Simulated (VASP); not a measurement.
An input for Quantum ESPRESSO's pw.x (written as the equivalent of a VASP run, and not itself run):

```
&CONTROL
  calculation = 'scf'
  pseudo_dir = './pseudo'
  outdir = './out'
  tprnfor = .true.
  tstress = .true.
/
&SYSTEM
  ibrav = 0
  nat = 2
  ntyp = 2
  ecutwfc = 74
  occupations = 'smearing'
  smearing = 'gaussian'
  degauss = 0.003675
  input_dft = 'pbe'
/
&ELECTRONS
  conv_thr = 7.3e-09
  electron_maxstep = 100
/
ATOMIC_SPECIES
  Li 6.940 Li.upf
  Cl 35.450 Cl.upf
CELL_PARAMETERS angstrom
     0.0000000    2.5700000    2.5700000
     2.5700000    0.0000000    2.5700000
     2.5700000    2.5700000    0.0000000
ATOMIC_POSITIONS crystal
  Li   0.0097276 -0.0097276  0.0097276
  Cl   0.5000000  0.5000000  0.5000000
K_POINTS automatic
  8 8 8 0 0 0
```

### Question
Translate this input to VASP (INCAR, KPOINTS, POSCAR, choice of POTCAR).

### Answer
One answer among several that fit: 
File POSCAR:
```
LiCl
3.6345290
  0.0000000000   0.7071067530   0.7071067530
  0.7071067530   0.0000000000   0.7071067530
  0.7071067530   0.7071067530   0.0000000000
Li Cl
1 1
Direct
  0.0097276265  -0.0097276265   0.0097276265
  0.5000000000   0.5000000000   0.5000000000
```

### INCAR
```
ALGO  =  Normal
EDIFF  =  1E-7
ENCUT  =  600
GGA  =  PE
ISIF  =  2
ISMEAR  =  0
LASPH  =  .True.
LCHARG  =  .False.
LREAL  =  .False.
LWAVE  =  .False.
NELM  =  100
PREC  =  Accurate
SIGMA  =  0.05
SYSTEM  =  LiCl
```

### KPOINTS
```
Automatic mesh
0
Gamma
8 8 8
0 0 0
```

POTCAR, in this order: Li_sv Cl (PBE.64 set). Program: vasp_std.

The two are equivalent in intent, not identical: the potentials are each code's own (VASP's PAW set, PseudoDojo norm-conserving files in pw.x), so ENCUT and ecutwfc are chosen apart and not converted; conv_thr bounds pw.x's estimated SCF error, while EDIFF bounds the energy change between steps.

The compound is LiCl in the rock salt structure. This cell was strained or had an atom moved on purpose.
